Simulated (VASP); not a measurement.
Computed with HSE06 screened hybrid, VASP's PBE PAW potentials (set 64) (plane waves; VASP).

VASP ran on this input.

**POSCAR**
```
La36O53
1
   11.8208521095     0.0000000000     0.0000000000
   -5.9104260547    10.2371572038     0.0000000000
    0.0000000000     0.0000000000    12.3173448209
La O
36 53
Direct
  0.2220244705   0.1107117218   0.3753066818
  0.1134476622   0.2250590120   0.1262644300
  0.2215925867   0.1097077563   0.8779713118
  0.1089480315   0.2194791850   0.6252634691
  0.2099558796   0.4383499236   0.3845717431
  0.1133762529   0.5547905744   0.1260876199
  0.2189948182   0.4429539517   0.8718439063
  0.1087990678   0.5562258552   0.6251950842
  0.2220477768   0.7776415210   0.3751612515
  0.1109377259   0.8887177871   0.1236609872
  0.2216196337   0.7785248932   0.8778415103
  0.1112649375   0.8888845772   0.6220718295
  0.5549744543   0.1107031256   0.3759837807
  0.4450775081   0.2253152144   0.1263744193
  0.5545997194   0.1106671757   0.8798434515
  0.4437732191   0.2194555256   0.6252324240
  0.5617770012   0.4381129776   0.3848983253
  0.4442290117   0.5551028741   0.0994712002
  0.5573060943   0.4428824541   0.8719566064
  0.4444480692   0.5553029290   0.6231372816
  0.5616115290   0.7901203558   0.3847517151
  0.4449494377   0.8862453410   0.1261540770
  0.5568612847   0.7807596759   0.8717546761
  0.4438873339   0.8912759505   0.6252157429
  0.8892127173   0.1106280444   0.3759693448
  0.7776945422   0.2220105613   0.1255142974
  0.8892695732   0.1105436573   0.8797095290
  0.7777043868   0.2221441504   0.6266238427
  0.8891639205   0.4448803863   0.3758490130
  0.7745152042   0.5548942195   0.1263150326
  0.8892515499   0.4452364470   0.8798624363
  0.7808267449   0.5565569742   0.6252206145
  0.8888258722   0.7778506548   0.3753382519
  0.7742606148   0.8861209109   0.1262117058
  0.8904791264   0.7785847205   0.8779378967
  0.7805037150   0.8907932107   0.6252979138
  0.2226544816   0.1119100224   0.1773630710
  0.1099403409   0.2205654436   0.3229082223
  0.0001079479   0.0000764315   0.9996151734
  0.2230410312   0.1128755749   0.6749422954
  0.1094879259   0.2201150720   0.8219300324
  0.9999692534   0.9996933306   0.5010942508
  0.2394199895   0.4528868349   0.1899110185
  0.1097688856   0.5557639980   0.3226301620
  0.0050963646   0.3358023925   0.0021970487
  0.2205782229   0.4436763244   0.6754458194
  0.1093543701   0.5561022233   0.8219268011
  0.0084329486   0.3376765515   0.4935001645
  0.2225845613   0.7772334836   0.1771328172
  0.1110114668   0.8886890145   0.3224599238
  0.0000365477   0.6667135709   0.9998592071
  0.2232035009   0.7769429104   0.6750165553
  0.1112771687   0.8889361906   0.8215736265
  0.0003205058   0.6669227656   0.5015608227
  0.5553494332   0.1108947568   0.1764764994
  0.4440430705   0.2205733812   0.3230942809
  0.3333942883   0.0000968696   0.9996613234
  0.5577693207   0.1123356852   0.6753247323
  0.4438983956   0.2200327335   0.8217917965
  0.3329747492   0.9996109674   0.5013996829
  0.5466189321   0.4531168925   0.1904885348
  0.3343525194   0.3344689319   0.0004468681
  0.5565873047   0.4436626575   0.6753499501
  0.4443604334   0.5552960723   0.8256653554
  0.3426959926   0.3516532930   0.4887573077
  0.5464013291   0.7597367739   0.1903185128
  0.4441324735   0.8899985867   0.3227986785
  0.3339074907   0.6661817090   0.0000750412
  0.5561025082   0.7791803398   0.6753050942
  0.4440137520   0.8906886629   0.8218039876
  0.3422914751   0.6573486416   0.4878139378
  0.8888964814   0.1107938475   0.1764078586
  0.7778004298   0.2220783499   0.3238039686
  0.6637424865   0.9943013085   0.0024796380
  0.8877945607   0.1120913432   0.6753139660
  0.7776919005   0.2220852428   0.8241913188
  0.6621267329   0.9915504546   0.4936305004
  0.8887688657   0.4444377390   0.1764007191
  0.7792456923   0.5557338176   0.3229634626
  0.6637780404   0.3359348369   0.0024218797
  0.8877020764   0.4421192507   0.6753280966
  0.7801643237   0.5562536274   0.8219448335
  0.6627969245   0.3372913408   0.4934914994
  0.8877347910   0.7772118420   0.1772033957
  0.7792006413   0.8901101929   0.3227968596
  0.6650840423   0.6653635152   0.0005258667
  0.8875384097   0.7772028671   0.6753043981
  0.7797270601   0.8903342154   0.8220244703
  0.6501890864   0.6583538239   0.4892152696
```

### KPOINTS
```
Automatic mesh
0
Gamma
1 1 1
0 0 0
```

### INCAR
```
SYSTEM = La36O53
PREC = Normal
ENCUT = 400
EDIFF = 1E-5
NELM = 50
ALGO = Normal
LREAL = Auto
LASPH = .TRUE.
ISMEAR = 0
SIGMA = 0.05
GGA = PE
LMAXMIX = 6
LWAVE = .FALSE.
LCHARG = .FALSE.
NELMIN = 4
ISYM = 0
NELECT = 712.0
HFSCREEN = 0.2
AEXX = 0.25
LHFCALC = .TRUE.
PRECFOCK = Fast
ISIF = 0
```

POTCAR, in this order: La O (PBE.64 set). Program: vasp_gam. Read from the step before: WAVECAR.

The run wrote:

File OUTCAR:
```
 ion  position               nearest neighbor table
   1  0.222  0.111  0.375-  38 2.36  56 2.36  50 2.36  37 2.44  42 2.75  60 2.75
   2  0.113  0.225  0.126-  37 2.36  72 2.38  38 2.42  43 2.46  45 2.71  62 2.74  39 2.78
   3  0.222  0.110  0.878-  53 2.36  59 2.38  41 2.38  40 2.50  57 2.72  39 2.72  62 2.75
   4  0.109  0.219  0.625-  40 2.34  75 2.35  46 2.38  41 2.42  42 2.72  48 2.77
   5  0.210  0.438  0.385-  44 2.36  38 2.36  43 2.42  48 2.46  71 2.59  65 2.60
   6  0.113  0.555  0.126-  49 2.36  78 2.38  44 2.42  43 2.47  45 2.71  68 2.74  51 2.78
   7  0.219  0.443  0.872-  47 2.36  41 2.36  64 2.38  46 2.42  45 2.72  68 2.78  62 2.79  18 3.63
 Subroutine IBZKPT returns following result:
 Found      1 irreducible k-points:

 Following reciprocal coordinates:
            Coordinates               Weight
  0.000000  0.000000  0.000000      1.000000
 Subroutine IBZKPT_HF returns following result:
   k-points           NKPTS =      1   k-points in BZ     NKDIM =      1   number of bands    NBANDS=    428
   number of dos      NEDOS =    301   number of ions     NIONS =     89
   total plane-waves  NPLWV = 216000
   dimension x,y,z NGX =    60 NGY =   60 NGZ =   60
   dimension x,y,z NGXF=   120 NGYF=  120 NGZF=  120
   ions per type =              36  53
   PREC   = normal    normal or accurate (medium, high low for compatibility)
   ISTART =      1    job   : 0-new  1-cont  2-samecut
   ICHARG =      0    charge: 1-file 2-atom 10-const
   ISPIN  =      1    spin polarized calculation?
...
```

**OSZICAR**
```
       N       E                     dE             d eps       ncg     rms          rms(c)
DAV:   1    -0.886945617525E+03   -0.88695E+03   -0.50583E+01  1384   0.269E+01    0.426E+00
DAV:   2    -0.886859095105E+03    0.86522E-01   -0.32321E+00  1464   0.573E+00    0.282E+00
DAV:   3    -0.886555712077E+03    0.30338E+00   -0.14601E+00  1536   0.319E+00    0.181E+00
DAV:   4    -0.886576927868E+03   -0.21216E-01   -0.32260E-01  1624   0.137E+00    0.136E+00
DAV:   5    -0.886565027710E+03    0.11900E-01   -0.66438E-02  1672   0.699E-01    0.628E-01
DAV:   6    -0.886565100731E+03   -0.73021E-04   -0.16958E-02  1648   0.329E-01    0.351E-01
DAV:   7    -0.886564690274E+03    0.41046E-03   -0.40392E-03  1704   0.201E-01    0.241E-01
DAV:   8    -0.886564665810E+03    0.24465E-04   -0.14950E-03  1712   0.108E-01    0.161E-01
DAV:   9    -0.886564671400E+03   -0.55903E-05   -0.38326E-04  1568   0.677E-02    0.102E-01
DAV:  10    -0.886564680426E+03   -0.90259E-05   -0.91421E-05   992   0.340E-02
   1 F= -.88656468E+03 E0= -.88656468E+03  d E =-.912795E-14
```

**OUTCAR**
```
------------------------ aborting loop because EDIFF is reached ----------------------------------------
  volume of cell :     1490.55
      direct lattice vectors                 reciprocal lattice vectors
    11.820852110  0.000000000  0.000000000     0.084596270  0.048841684  0.000000000
    -5.910426055 10.237157204  0.000000000     0.000000000  0.097683369  0.000000000
     0.000000000  0.000000000 12.317344821     0.000000000  0.000000000  0.081186328
 POSITION                                       TOTAL-FORCE (eV/Angst)
 -----------------------------------------------------------------------------------
      1.97016      1.13337      4.62278        -0.000953     -0.070635     -0.189824
      0.01085      2.30396      1.55524         0.037516     -0.026292      0.146721
      1.97099      1.12310     10.81428        -0.002412      0.009066     -0.195031
     -0.00936      2.24684      7.70159        -0.021176     -0.004751      0.163648
     -0.10898      4.48746      4.73690        -0.169230     -0.096531     -0.079265
     -1.93884      5.67948      1.55306        -0.005437      0.049383      0.152701
     -0.02934      4.53459     10.73880         0.011598     -0.001921     -0.124638
     -2.00143      5.69417      7.70074        -0.013577     -0.024977      0.162963
     -1.97140      7.96084      4.62099        -0.054487      0.039425     -0.186498
     -3.94132      9.09794      1.52318         0.002986      0.001155      0.156200
     -1.98168      7.96988     10.81268         0.000112     -0.004643     -0.182618
     -3.93844      9.09965      7.66227        -0.000500      0.003206      0.139176
      5.90597      1.13329      4.63112         0.002952      0.002167     -0.207889
      3.92949      2.30659      1.55660        -0.040124     -0.031422      0.145790
      5.90175      1.13292     10.83734        -0.073186     -0.035136     -0.162466
      3.94870      2.24660      7.70120         0.023574     -0.001662      0.164076
      4.05125      4.48503      4.74093         0.170593     -0.091503     -0.078783
      1.97027      5.68268      1.22522         0.002410      0.014301      0.015634
      3.97021      4.53386     10.74019        -0.014166      0.002471     -0.126280
      1.97168      5.68472      7.67540        -0.002383      0.005028      0.105059
      1.96878      8.08859      4.73912        -0.004237      0.175913     -0.078207
      0.02159      9.07263      1.55388        -0.037015     -0.019113      0.156963
      1.96795      7.99276     10.73770         0.002162     -0.015369     -0.111818
     -0.02069      9.12413      7.70100         0.007547      0.014763      0.155805
      9.85739      1.13252      4.63094        -0.001526      0.014083     -0.208151
      7.88084      2.27276      1.54600        -0.001114      0.002870      0.193570
      9.85856      1.13165     10.83569         0.074844     -0.030560     -0.154113
      7.88016      2.27412      7.71834        -0.002247      0.013351      0.187617
      7.88124      4.55431      4.62946        -0.007105     -0.007472     -0.195842
      5.87577      5.68054      1.55587         0.003594      0.039625      0.149241
      7.88017      4.55796     10.83757         0.002779      0.079141     -0.170861
      5.94055      5.69756      7.70106         0.013047     -0.025980      0.158584
      5.90925      7.96298      4.62317         0.065552      0.026054     -0.184694
      3.91507      9.07136      1.55459         0.044201     -0.016833      0.152725
      5.92445      7.97049     10.81386        -0.000970     -0.005261     -0.188259
      3.96125      9.11919      7.70201        -0.006151      0.011546      0.155290
      1.97053      1.14564      2.18464         0.001090      0.011397     -0.025583
     -0.00405      2.25796      3.97737        -0.031338     -0.007547      0.061028
      0.00082      0.00078     12.31260         0.014175     -0.011997     -0.016687
      1.96939      1.15553      8.31350         0.002254      0.069073     -0.066951
     -0.00673      2.25335     10.12400        -0.034284      0.021108      0.010008
      5.91188     10.23402      6.17215        -0.040173      0.023403      0.018268
      0.15339      4.63627      2.33920         0.018171      0.009781     -0.046509
     -1.98724      5.68944      3.97395        -0.021938     -0.023334      0.061586
     -1.92449      3.43766      0.02706         0.078435      0.045223      0.026250
     -0.01489      4.54198      8.31970        -0.032370     -0.008224     -0.029803
     -1.99414      5.69291     10.12396        -0.001895     -0.048655      0.009746
     -1.89613      3.45685      6.07861        -0.014484     -0.015461      0.030784
     -1.96264      7.95666      2.18181         0.020037     -0.010750     -0.019052
     -3.94028      9.09765      3.97185        -0.000547      0.001105      0.063130
     -3.94013      6.82525     12.31561        -0.004541      0.020990     -0.020405
     -1.95361      7.95369      8.31441         0.062476     -0.040937     -0.064751
     -3.93860      9.10018     10.11961        -0.000330      0.000800      0.026926
     -3.93801      6.82739      6.17790        -0.005272     -0.037971      0.014628
      5.90927      1.13525      2.17372        -0.015661     -0.012421     -0.009549
      3.94528      2.25804      3.97966         0.036503      0.003739      0.059580
      3.94043      0.00099     12.31317        -0.019002     -0.009999     -0.018595
      5.92936      1.15000      8.31821         0.015546     -0.000536     -0.016108
      3.94677      2.25251     10.12229         0.039530      0.028368      0.012025
     -1.97208     10.23317      6.17591         0.030956      0.025918      0.015798
      3.78339      4.63863      2.34631        -0.011713      0.006170     -0.047856
      1.97548      3.42401      0.00550        -0.010234     -0.002364      0.036387
      3.95710      4.54184      8.31852         0.026437     -0.017189     -0.029186
      1.97068      5.68465     10.17000         0.003778      0.002809      0.045978
      1.97254      3.59993      6.02019         0.003636      0.113075     -0.094274
      1.96856      7.77754      2.34422         0.010898     -0.010820     -0.052942
     -0.01025      9.11106      3.97602         0.003879      0.035956      0.061068
      0.00965      6.81981      0.00092         0.010051     -0.007214      0.036438
      1.96832      7.97659      8.31797        -0.002666      0.038239     -0.026085
     -0.01573      9.11812     10.12244         0.039458      0.021946      0.012626
      0.16097      6.72938      6.00857         0.110749     -0.061182     -0.081092
      9.85268      1.13421      2.17288         0.011433     -0.005575     -0.006814
      7.88169      2.27345      3.98841        -0.004949     -0.000306      0.057015
      1.96926     10.17882      0.03054         0.004044     -0.091220      0.022809
      9.83198      1.14750      8.31807        -0.017850      0.009018     -0.019693
      7.88036      2.27352     10.15185        -0.008716      0.005631      0.148385
      1.96642     10.15066      6.08022         0.007799      0.024629      0.025973
      7.87919      4.54978      2.17279         0.011301      0.018932     -0.014188
      5.92672      5.68913      3.97805         0.016596     -0.018896      0.056685
      5.86090      3.43902      0.02983        -0.078508      0.045524      0.016187
      7.88028      4.52604      8.31825         0.006794     -0.012095     -0.012465
      5.93451      5.69446     10.12418        -0.008040     -0.050819      0.012574
      5.84129      3.45290      6.07850         0.004489     -0.009942      0.025011
      5.90013      7.95644      2.18268        -0.010686     -0.002519     -0.020605
      3.94989      9.11220      3.97600        -0.014120      0.019440      0.058192
      3.92928      6.81143      0.00648        -0.002047      0.011813      0.031900
      5.89786      7.95635      8.31796        -0.062588     -0.037973     -0.066537
      3.95478      9.11449     10.12516        -0.035052      0.016715      0.008068
      3.79464      6.73967      6.02583        -0.108983     -0.068339     -0.095855
 -----------------------------------------------------------------------------------
    total drift:                               -0.008558     -0.002403     -0.005119
  FREE ENERGIE OF THE ION-ELECTRON SYSTEM (eV)
  ---------------------------------------------------
  free  energy   TOTEN  =      -886.5646804261 eV

  energy  without entropy=     -886.5646804261  energy(sigma->0) =     -886.56468043

  exchange ACFDT corr.  =         0.00000000  see jH, gK, PRB 81, 115126
```
(Selected blocks of OUTCAR.)

This is a single-point run: the electronic loop converged and the atoms were not moved, so forces of up to 0.21 eV/Å remain.  The cell is charged, with a uniform compensating background. The supercell is sampled at Γ alone, which is coarse: total energies, pressure and levels can be off, energies of defects by several tenths of an eV.

The cell is a supercell of trigonal La2O3 (P-3m1) with one oxygen atom removed: vac_O2, charge +2. The cell's shape comes from a PBE relaxation. The run is not spin-polarised, so no state with unpaired spins was tried.
